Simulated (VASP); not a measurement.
Computed with PBEsol GGA, VASP's PBE PAW potentials (set 64) (plane waves; VASP 6.6.1).

VASP ran on this input.

File POSCAR:
```
PtSe2
1
    1.8811031695    -3.2581665141     0.0000000000
    1.8811031695     3.2581665141    -0.0000000000
   -0.0000000000     0.0000000000     4.8615189668
Pt Se
1 2
Direct
  0.0000000000   1.0000000000   0.0000000000
  0.3333330000   0.6666670000   0.2606089490
  0.6666670000   0.3333330000   0.7393910510
```

File KPOINTS:
```
k-points along high-symmetry lines
10
Line-mode
Reciprocal
  0.000000   0.000000   0.000000 ! GAMMA
  0.500000  -0.000000   0.000000 ! M

  0.500000  -0.000000   0.000000 ! M
  0.333333   0.333333   0.000000 ! K

  0.333333   0.333333   0.000000 ! K
  0.000000   0.000000   0.000000 ! GAMMA

  0.000000   0.000000   0.000000 ! GAMMA
  0.000000   0.000000   0.500000 ! A

  0.000000   0.000000   0.500000 ! A
  0.500000  -0.000000   0.500000 ! L

  0.500000  -0.000000   0.500000 ! L
  0.333333   0.333333   0.500000 ! H

  0.333333   0.333333   0.500000 ! H
  0.000000   0.000000   0.500000 ! A

  0.500000  -0.000000   0.500000 ! L
  0.500000  -0.000000   0.000000 ! M

  0.333333   0.333333   0.500000 ! H
  0.333333   0.333333   0.000000 ! K
```

**INCAR**
```
ALGO = Normal
EDIFF = 1E-7
ENCUT = 400
GGA = PS
ICHARG = 11
ISMEAR = 0
LASPH = .TRUE.
LCHARG = .FALSE.
LMAXMIX = 6
LORBIT = 11
LREAL = .FALSE.
LWAVE = .FALSE.
NELM = 100
PREC = Accurate
SIGMA = 0.05
SYSTEM = PtSe2
```

POTCAR, in this order: Pt Se (PBE.64 set). Program: vasp_std. Read from the step before: CHGCAR.

Output of the run:

OUTCAR:
```
 ion  position               nearest neighbor table
   1  0.000  0.000  0.000-   2 2.51   3 2.51   3 2.51   2 2.51   3 2.51   2 2.51
   2  0.333  0.667  0.261-   1 2.51   1 2.51   1 2.51
   3  0.667  0.333  0.739-   1 2.51   1 2.51   1 2.51
  LATTYP: Found a hexagonal cell.
 ALAT       =     3.7622065557
 C/A-ratio  =     1.2921988452
 Subroutine PRICEL returns:
 Original cell was already a primitive cell.
 Subroutine GETGRP returns: Found 12 space group operations
The static configuration has the point symmetry D_3d.
The dynamic configuration has the point symmetry D_3d.
 Subroutine INISYM returns: Found 12 space group operations
   k-points           NKPTS =     90   k-points in BZ     NKDIM =     90   number of bands    NBANDS=     15
   number of dos      NEDOS =    301   number of ions     NIONS =      3
   total plane-waves  NPLWV =  25088
   dimension x,y,z NGX =    28 NGY =   28 NGZ =   32
   dimension x,y,z NGXF=    56 NGYF=   56 NGZF=   64
   ions per type =               1   2
   PREC   = accura    normal or accurate (medium, high low for compatibility)
   ISTART =      0    job   : 0-new  1-cont  2-samecut
   ICHARG =     11    charge: 1-file 2-atom 10-const
   ISPIN  =      1    spin polarized calculation?
   LNONCOLLINEAR =      F non collinear calculations
   LSORBIT =      F    spin-orbit coupling
   INIWAV =      1    electr: 0-lowe 1-rand  2-diag
   ENCUT  =  400.0 eV  29.40 Ry    5.42 a.u.   6.14  6.14  7.93*2*pi/ulx,y,z
   NELM   =    100;   NELMIN=  2; NELMDL= -5     # of ELM steps
   EDIFF  = 0.1E-06   stopping-criterion for ELM
   LREAL  =      F    real-space projection
   NLSPLINE    = F    spline interpolate recip. space projectors
   LMAXMIX     =    6 max onsite mixed and CHGCAR
   VOSKOWN=      0    Vosko Wilk Nusair interpolation
   EDIFFG = 0.1E-05   stopping-criterion for IOM
   NSW    =      0    number of steps for IOM
   NBLOCK =      1;   KBLOCK =      1    inner block; outer block
   IBRION =     -1    ionic relax: 0-MD 1-quasi-New 2-CG
   NFREE  =      0    steps in history (QN), initial steepest desc. (CG)
   ISIF   =      2    stress and relaxation
   ISYM   =      2    0-nonsym 1-usesym 2-fastsym
...
```

**OSZICAR**
```
       N       E                     dE             d eps       ncg     rms          rms(c)
DAV:   1     0.952734877016E+02    0.95273E+02   -0.88950E+03  2796   0.104E+03
DAV:   2    -0.120119628053E+02   -0.10729E+03   -0.10478E+03  3463   0.215E+02
DAV:   3    -0.156356584439E+02   -0.36237E+01   -0.36005E+01  3267   0.415E+01
DAV:   4    -0.156620987288E+02   -0.26440E-01   -0.26432E-01  3302   0.384E+00
DAV:   5    -0.156624533577E+02   -0.35463E-03   -0.35458E-03  3373   0.420E-01
DAV:   6    -0.156624616892E+02   -0.83315E-05   -0.83312E-05  3456   0.636E-02
DAV:   7    -0.156624619316E+02   -0.24236E-06   -0.24230E-06  3427   0.105E-02
DAV:   8    -0.156624619391E+02   -0.75793E-08   -0.65726E-08  2806   0.180E-03
   1 F= -.15662462E+02 E0= -.15661004E+02  d E =-.291562E-02
```

### OUTCAR
```
 val. band max:        6.5520149262   @ k =   0.0000   0.0000   0.1667

 cond. band min:       6.6020605895   @ k =   0.3333   0.3333   0.0556



 k-point     1 :       0.0000    0.0000    0.0000
  band No.  band energies     occupation
      1      -9.1541      2.00000
      2      -6.0764      2.00000
      3      -0.6146      2.00000
      4       0.2045      2.00000
      5       0.2045      2.00000
      6       2.6886      2.00000
      7       2.6886      2.00000
      8       4.0778      2.00000
      9       5.5324      2.00000
     10       5.5324      2.00000
     11       7.3022      0.00000
     12       7.7480      0.00000
     13       7.7480      0.00000
     14       9.8228      0.00000
     15      10.6052      0.00000

 k-point     2 :       0.0556    0.0000    0.0000
  band No.  band energies     occupation
      1      -9.1201      2.00000
      2      -6.0961      2.00000
      3      -0.5726      2.00000
      4       0.2270      2.00000
      5       0.2366      2.00000
      6       2.6447      2.00000
      7       2.6633      2.00000
      8       4.0047      2.00000
      9       5.3736      2.00000
     10       5.4841      2.00000
     11       7.0205      0.00000
     12       7.7822      0.00000
     13       7.8838      0.00000
     14      10.0894      0.00000
     15      10.8191      0.00000

 k-point     3 :       0.1111    0.0000    0.0000
  band No.  band energies     occupation
      1      -9.0193      2.00000
      2      -6.1530      2.00000
      3      -0.4490      2.00000
      4       0.2925      2.00000
      5       0.3307      2.00000
      6       2.4949      2.00000
      7       2.5953      2.00000
      8       3.7779      2.00000
      9       5.0485      2.00000
     10       5.3397      2.00000
     11       6.5353      1.46339
     12       7.8862      0.00000
     13       8.0296      0.00000
     14      10.6755      0.00000
     15      11.3736      0.00000

...
```

The density is held fixed in this step, so its total energy and stress have no physical meaning. Without a dispersion term in the relaxation, distances and binding between the weakly bound layers, chains or molecules are unreliable, and so is what depends on them. Unless said otherwise, spin-orbit coupling is left out, though it shifts the bands of the heavy elements here.

The compound is PtSe2 in the 1T layered structure. It comes out as a metal here: band 11 is empty at Γ and partly filled a short way towards M. The "val. band max" and "cond. band min" in the log are therefore only the sampled levels next to the Fermi level, not the edges of a gap. It was relaxed first.
